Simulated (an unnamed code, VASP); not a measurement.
# Cross-check of Ga6As5P between VASP and the unnamed code, part 2 of 2

One calculation is typed for both programs; each brings its own data sets. How far apart do they land? The cell is taken from a series of runs on this material, whose earlier steps may have relaxed, scaled, displaced or heated it; both programs get it as it stands.

VASP 6.6.1 and the unnamed code.

So far: The starting structure; the unnamed code: G0W0 gap, PBEsol.

## Step 3: VASP: G0W0 gap, PBEsol

Level of this step: G0W0 on PBEsol; plane waves and PAW (Ga_d_GW, As_GW, P_GW) (VASP).

The same cell, functional and mesh now go to VASP, with its own data sets.

Lines of VASP's logs that name or quote its potential files are left out.

The run reads the wave functions of an earlier VASP run, which isn't shown here.

File INCAR:

```
SYSTEM = Ga6As5P
PREC = Accurate
ENCUT = 430
ISMEAR = 0
SIGMA = 0.01
LREAL = .FALSE.
GGA = PS
NBANDS = 1168
ALGO = EVGW0
NELMGW = 1
ENCUTGW = 150
NOMEGA = 64
PRECFOCK = Fast
NBANDSGW = 64
LWAVE = .FALSE.
LCHARG = .FALSE.
```

File POSCAR:

```
Ga6As5P
1.0
    3.9792939425      0.0000000000      0.0000000000
    0.0000000000      3.9792939425      0.0000000000
    0.0000000000      0.0000000000     16.8298138015
Ga As P
6 5 1
Direct
    0.0000000000      0.0000000000      0.0391723872
    0.5000000000      0.5000000000      0.2077061762
    0.0000000000      0.0000000000      0.3764446862
    0.5000000000      0.5000000000      0.5451824498
    0.0000000000      0.0000000000      0.7139209597
    0.5000000000      0.5000000000      0.8824547487
    0.5000000000      0.0000000000      0.1234835605
    0.0000000000      0.5000000000      0.2920803439
    0.5000000000      0.0000000000      0.4608135680
    0.0000000000      0.5000000000      0.6295467921
    0.5000000000      0.0000000000      0.7981435755
    0.0000000000      0.5000000000      0.9608135680
```

File KPOINTS:

```
Automatic mesh
0
Gamma
4 4 2
0 0 0
```

Potentials, in the order of the species: Ga_d_GW, As_GW and P_GW (PBE family, release 64).

Started as:

```bash
$ mpirun -np 16 vasp_std
```

Numbers of over 12 decimals in the logs are rounded to 6 here.

What it wrote:

```text
[banner, memory and clock lines left out]
running   16 mpi-ranks, on    1 nodes
 distrk:  each k-point on   16 cores,    1 groups
 distr:  one band on    1 cores,   16 groups

 POSCAR found type information on POSCAR GaAsP
 POSCAR found :  3 types and      12 ions
|                                                                             |
|           W    W    AA    RRRRR   N    N  II  N    N   GGGG   !!!           |
|           W    W   A  A   R    R  NN   N  II  NN   N  G    G  !!!           |
|           W    W  A    A  R    R  N N  N  II  N N  N  G       !!!           |
|           W WW W  AAAAAA  RRRRR   N  N N  II  N  N N  G  GGG   !            |
|           WW  WW  A    A  R   R   N   NN  II  N   NN  G    G                |
|           W    W  A    A  R    R  N    N  II  N    N   GGGG   !!!           |
|                                                                             |
|     For optimal performance we recommend to set                             |
|       NCORE = 2 up to number-of-cores-per-socket                            |
|     NCORE specifies how many cores store one orbital (NPAR=cpu/NCORE).      |
|     This setting can greatly improve the performance of VASP for DFT.       |
|     The default, NCORE=1 might be grossly inefficient on modern             |
|     multi-core architectures or massively parallel machines. Do your        |
|     Unfortunately you need to use the default for GW and RPA                |
|     calculations (for HF NCORE is supported but not extensively tested      |
|     yet).                                                                   |
|                                                                             |

|                                                                             |
|               ----> ADVICE to this user running VASP <----                  |
|                                                                             |
|     You enforced a specific xc type in the INCAR file but a different       |
|     [... a line on the potential file left out ...]
|     I HOPE YOU KNOW WHAT YOU ARE DOING!                                     |
|                                                                             |

|                                                                             |
|           W    W    AA    RRRRR   N    N  II  N    N   GGGG   !!!           |
|           W    W   A  A   R    R  NN   N  II  NN   N  G    G  !!!           |
|           W    W  A    A  R    R  N N  N  II  N N  N  G       !!!           |
|           W WW W  AAAAAA  RRRRR   N  N N  II  N  N N  G  GGG   !            |
|           WW  WW  A    A  R   R   N   NN  II  N   NN  G    G                |
|           W    W  A    A  R    R  N    N  II  N    N   GGGG   !!!           |
|                                                                             |
|     The default for ENCUTGWSOFT is different in this version of VASP.       |
|     please manually set ENCUTGWSOFT =150 in the INCAR file.                 |
|                                                                             |

 LDA part: xc-table for (Slater+PW92), standard interpolation
 found WAVECAR, reading the header
 POSCAR, INCAR and KPOINTS ok, starting setup
 FFT: planning ... GRIDC
 FFT: planning ... GRID_SOFT
 FFT: planning ... GRID
 reading WAVECAR
 the WAVECAR file was read successfully
 initial charge from wavefunction

 The Fermi energy was updated, please check that it is located mid-gap
 values below the HOMO (VB) or above the LUMO (CB) will cause erroneous energies
 E-fermi :   4.1363

 calculate exact exchange contribution
 the WAVEDER file was read successfully
energies w=
    0.000    0.000    0.281    0.000    0.562    0.000    0.841    0.000
    1.119    0.000    1.394    0.000    1.666    0.000    1.935    0.000
    2.201    0.000    2.463    0.000    2.721    0.000    2.976    0.000
    3.226    0.000    3.474    0.000    3.719    0.000    3.961    0.000
    4.200    0.000    4.437    0.000    4.673    0.000    4.907    0.000
    5.140    0.000    5.374    0.000    5.607    0.000    5.842    0.000
    6.077    0.000    6.316    0.000    6.556    0.000    6.801    0.000
    7.049    0.000    7.303    0.000    7.563    0.000    7.830    0.000
    8.106    0.000    8.390    0.000    8.686    0.000    8.994    0.000
    9.316    0.000    9.655    0.000   10.012    0.000   10.390    0.000
   10.793    0.000   11.224    0.000   11.687    0.000   12.187    0.000
   12.731    0.000   13.327    0.000   13.982    0.000   14.708    0.000
   15.519    0.000   16.434    0.000   17.473    0.000   18.667    0.000
   20.055    0.000   21.688    0.000   23.641    0.000   26.017    0.000
   28.970    0.000   32.738    0.000   37.708    0.000   44.557    0.000
   54.579    0.000   70.612    0.000  100.297    0.000  173.735    0.000
 responsefunction array rank=    1152
 LDA part: xc-table for (Slater+PW92), standard interpolation

 allocating   4 responsefunctions rank=  1152
 shmem allocating  64 responsefunctions rank=  1152
 response function shared by NCSHMEM nodes    1
 Doing            4  frequencies on each core in blocks of           64
NQ=   1    0.0000    0.0000    0.0000,
|.........|.........|.........|.........|.........|.........|.........|.........
 performed       5644000 updates of chi_q(r,r)
 total number of BLAS operations      53941.10 Gflops
NQ=   2    0.2500    0.0000    0.0000,
|.........|.........|.........|.........|.........|.........|.........|.........
 performed      13680000 updates of chi_q(r,r)
 total number of BLAS operations     131447.89 Gflops
NQ=   3    0.5000    0.0000    0.0000,
|.........|.........|.........|.........|.........|.........|.........|.........
 performed      20221000 updates of chi_q(r,r)
 total number of BLAS operations     194765.32 Gflops
NQ=   4    0.2500    0.2500    0.0000,
|.........|.........|.........|.........|.........|.........|.........|.........
 performed      28855000 updates of chi_q(r,r)
 total number of BLAS operations     281101.19 Gflops
NQ=   5    0.5000    0.2500    0.0000,
|.........|.........|.........|.........|.........|.........|.........|.........
 performed      36891000 updates of chi_q(r,r)
 total number of BLAS operations     360311.38 Gflops
NQ=   6    0.5000    0.5000    0.0000,
|.........|.........|.........|.........|.........|.........|.........|.........
 performed      42535000 updates of chi_q(r,r)
 total number of BLAS operations     418170.56 Gflops
NQ=   7    0.0000    0.0000    0.5000,
|.........|.........|.........|.........|.........|.........|.........|.........
 performed      48179000 updates of chi_q(r,r)
 total number of BLAS operations     471815.96 Gflops
NQ=   8    0.2500    0.0000    0.5000,
|.........|.........|.........|.........|.........|.........|.........|.........
 performed      56215000 updates of chi_q(r,r)
 total number of BLAS operations     550456.29 Gflops
NQ=   9    0.5000    0.0000    0.5000,
|.........|.........|.........|.........|.........|.........|.........|.........
 performed      62756000 updates of chi_q(r,r)
 total number of BLAS operations     613314.06 Gflops
NQ=  10    0.2500    0.2500    0.5000,
|.........|.........|.........|.........|.........|.........|.........|.........
 performed      71390000 updates of chi_q(r,r)
 total number of BLAS operations     700579.10 Gflops
NQ=  11    0.5000    0.2500    0.5000,
|.........|.........|.........|.........|.........|.........|.........|.........
 performed      79426000 updates of chi_q(r,r)
 total number of BLAS operations     781799.99 Gflops
NQ=  12    0.5000    0.5000    0.5000,
|.........|.........|.........|.........|.........|.........|.........|.........
 performed      85070000 updates of chi_q(r,r)
 total number of BLAS operations     840892.37 Gflops
 resolving degeneracies of screened two electron integrals

 calculate QP shifts <psi_nk| G(iteration)W_0 |psi_nk>: iteration 1
 entering main loop
```

Hardware: 16 MPI ranks of Intel Xeon 6975P-C (Granite Rapids), shared host.

Parts of OUTCAR (step 3):

```text
ion  position               nearest neighbor table
   1  0.000  0.000  0.039-  12 2.39  12 2.39   7 2.44   7 2.44
   2  0.500  0.500  0.208-   7 2.44   7 2.44   8 2.44   8 2.44
   3  0.000  0.000  0.376-   8 2.44   8 2.44   9 2.44   9 2.44
   4  0.500  0.500  0.545-  10 2.44  10 2.44   9 2.44   9 2.44
   5  0.000  0.000  0.714-  11 2.44  11 2.44  10 2.44  10 2.44
   6  0.500  0.500  0.882-  12 2.39  12 2.39  11 2.44  11 2.44
   7  0.500  0.000  0.123-   2 2.44   2 2.44   1 2.44   1 2.44
   8  0.000  0.500  0.292-   3 2.44   3 2.44   2 2.44   2 2.44
   9  0.500  0.000  0.461-   3 2.44   3 2.44   4 2.44   4 2.44
  10  0.000  0.500  0.630-   4 2.44   4 2.44   5 2.44   5 2.44
  11  0.500  0.000  0.798-   5 2.44   5 2.44   6 2.44   6 2.44
  12  0.000  0.500  0.961-   1 2.39   1 2.39   6 2.39   6 2.39

  LATTYP: Found a simple tetragonal cell.
 ALAT       =     3.9792939425
 C/A-ratio  =     4.2293467245

 Subroutine GETGRP returns: Found  8 space group operations
 (whereof  4 operations were pure point group operations)

The static configuration has the point symmetry C_2v.
 The point group associated with its full space group is D_2d.

 Found     12 irreducible k-points:

   k-points           NKPTS =     12   k-points in BZ     NKDIM =     32   number of bands    NBANDS=   1168

   dimension x,y,z NGX =    28 NGY =   28 NGZ =  120
   dimension x,y,z NGXF=    56 NGYF=   56 NGZF=  240

   ENCUT  =  430.0 eV  31.60 Ry    5.62 a.u.   6.73  6.73 28.46*2*pi/ulx,y,z

   NELECT =     108.0000    total number of electrons

  energy-cutoff  :      430.00
  volume of cell :      266.50
      direct lattice vectors                 reciprocal lattice vectors
     3.979293943  0.000000000  0.000000000     0.251300863  0.000000000  0.000000000
     0.000000000  3.979293943  0.000000000     0.000000000  0.251300863  0.000000000
     0.000000000  0.000000000 16.829813801     0.000000000  0.000000000  0.059418364

 k-points in reciprocal lattice and weights: Automatic mesh
   0.00000000  0.00000000  0.00000000       0.031
   0.25000000  0.00000000  0.00000000       0.125
   0.50000000  0.00000000  0.00000000       0.062
   0.25000000  0.25000000  0.00000000       0.125
   0.50000000  0.25000000  0.00000000       0.125
   0.50000000  0.50000000  0.00000000       0.031
   0.00000000  0.00000000  0.50000000       0.031
   0.25000000  0.00000000  0.50000000       0.125
   0.50000000  0.00000000  0.50000000       0.062
   0.25000000  0.25000000  0.50000000       0.125
   0.50000000  0.25000000  0.50000000       0.125
   0.50000000  0.50000000  0.50000000       0.031

 E-fermi :   4.1363

 QP shifts <psi_nk| G(iteration)W_0 |psi_nk>: iteration 1
 for sc-GW calculations column KS-energies equals QP-energies in previous step
 and V_xc(KS)=  KS-energies - (<T + V_ion + V_H > + <T+V_H+V_ion>^1  + <V_x>^1)
 k-point   1 :       0.0000    0.0000    0.0000
  band No.  KS-energies  QP-energies   sigma(KS)   V_xc(KS)     V^pw_x(r,r')   Z            occupation Imag(sigma)
    ...
     51       2.8603       2.3755     -12.0445     -11.3981     -13.2731       0.7500       2.0000       0.0205
     52       3.8097       3.3946     -12.5787     -12.0334     -13.0987       0.7612       2.0000       0.0052
     53       3.8254       3.3663     -12.6071     -12.0020     -13.5429       0.7589       2.0000       0.0152
     54       3.8254       3.3663     -12.6071     -12.0020     -13.5429       0.7589       2.0000       0.0152
     55       4.4472       4.9055     -11.0380     -11.6329      -7.6544       0.7703       0.0000      -0.0712
     56       5.0993       5.2390      -9.6000      -9.7821      -5.7207       0.7675       0.0000      -0.0863
     57       5.1338       5.1770      -8.9270      -8.9827      -5.0841       0.7758       0.0000      -0.0900
     58       5.3509       5.4278      -9.1764      -9.2757      -5.3299       0.7735       0.0000      -0.0865
    ...

 k-point   2 :       0.2500    0.0000    0.0000
  band No.  KS-energies  QP-energies   sigma(KS)   V_xc(KS)     V^pw_x(r,r')   Z            occupation Imag(sigma)
    ...
     51       2.9591       2.4720     -12.1653     -11.5159     -13.3903       0.7502       2.0000       0.0206
     52       2.9679       2.5235     -12.2200     -11.6313     -13.0885       0.7550       2.0000       0.0101
     53       3.0079       2.5658     -12.1901     -11.6051     -13.0567       0.7557       2.0000       0.0100
     54       3.5521       3.0797     -12.5077     -11.8843     -13.5509       0.7576       2.0000       0.0173
     55       5.3476       5.6024     -10.4731     -10.8058      -6.7688       0.7657       0.0000      -0.0744
     56       5.4066       5.6742     -10.3944     -10.7430      -6.7087       0.7677       0.0000      -0.0741
     57       5.6539       5.7971      -9.5011      -9.6874      -5.5558       0.7686       0.0000      -0.0863
     58       6.0278       6.1968      -9.8258     -10.0472      -5.7961       0.7631       0.0000      -0.0857
    ...

 k-point   3 :       0.5000    0.0000    0.0000
  band No.  KS-energies  QP-energies   sigma(KS)   V_xc(KS)     V^pw_x(r,r')   Z            occupation Imag(sigma)
    ...
     51       2.6955       2.1939     -12.1240     -11.4531     -13.4652       0.7476       2.0000       0.0234
     52       2.7237       2.2219     -12.1543     -11.4837     -13.4870       0.7483       2.0000       0.0228
     53       2.7303       2.2283     -12.1598     -11.4888     -13.4940       0.7481       2.0000       0.0232
     54       2.7329       2.2328     -12.1547     -11.4858     -13.4892       0.7478       2.0000       0.0234
     55       5.3895       5.6140     -10.5826     -10.8772      -6.7926       0.7620       0.0000      -0.0772
     56       5.4638       5.7194     -10.4768     -10.8103      -6.7804       0.7664       0.0000      -0.0767
     57       5.4638       5.7194     -10.4768     -10.8103      -6.7804       0.7664       0.0000      -0.0767
     58       5.4841       5.7465     -10.5098     -10.8526      -6.7973       0.7656       0.0000      -0.0770
    ...

 k-point   4 :       0.2500    0.2500    0.0000
  band No.  KS-energies  QP-energies   sigma(KS)   V_xc(KS)     V^pw_x(r,r')   Z            occupation Imag(sigma)
    ...
     51       2.1060       1.6104     -11.8891     -11.2220     -13.2456       0.7428       2.0000       0.0193
     52       2.1227       1.6206     -11.8823     -11.2086     -13.1893       0.7452       2.0000       0.0188
     53       2.6294       2.1535     -12.0706     -11.4370     -13.1845       0.7512       2.0000       0.0142
     54       2.6600       2.1819     -12.1337     -11.4961     -13.2534       0.7498       2.0000       0.0146
     55       5.7393       5.8468      -9.5131      -9.6522      -5.7211       0.7728       0.0000      -0.0772
     56       6.7293       6.9240      -9.9775     -10.2332      -5.8775       0.7613       0.0000      -0.0828
     57       6.7467       6.9510     -10.0536     -10.3225      -5.9117       0.7598       0.0000      -0.0834
     58       6.9213       7.2411     -10.7916     -11.2165      -6.6274       0.7525       0.0000      -0.0803
    ...

[... 4 further parts left out ...]
```

## Step 4: Comparison

Known differences besides the potentials themselves: fixed occupations in the unnamed code, narrow Gaussian smearing in VASP; the data sets hold 158 valence electrons in the unnamed code (on its PAW soft_1 files) and 108 in VASP; the cutoff is 420 eV in the unnamed code and 430 eV in VASP; the unnamed code makes its cores anew for this functional, VASP keeps those of its PBE data sets; VASP leaves aspherical gradient terms in its spheres out (LASPH is not set), the unnamed code keeps them; the unnamed code integrates over frequency by contour deformation, VASP on a grid of NOMEGA points; the unnamed code's G0W0 levels solve the quasiparticle equation, VASP's are linearised. Total energies have different zeros and are not compared.

Compared:

| quantity | unnamed code | VASP | difference |
| --- | --- | --- | --- |
| G0W0 gap on the mesh (eV) | 1.40 | 1.51 | -0.11 |
| Kohn-Sham gap under it (eV) | 0.62 | 0.62 | 0.00 |

## Step 5: Outcome

| Quantity | Value |
| --- | --- |
| difference in G0W0 gap on the mesh (G0W0 gap, PBEsol) | -0.11 eV |

**Reading.** The difference in G0W0 gap on the mesh is -0.11 eV (G0W0 gap, PBEsol). The data sets hold unlike numbers of valence electrons (158 in the unnamed code and 108 in VASP), so part of the differences may come from the potentials. Such differences can come from data sets, numerical settings and the points named under the comparisons, not from the functional's error against experiment.

[Lines on the potential files, build, host, timing and source positions are cut from VASP's logs without a mark.]

[Logs are printed without paths, hosts, clocks, repeated set-up lines and the standing remarks that a program may print on its own settings, such as how far it seeks lower states.]

[Hosts, paths, dates, database ids (printed as entryN), source tags and the programs' standing remarks are cut or masked in the printed files.]

[VASP runs that did not converge can be left out without a line of their own.]
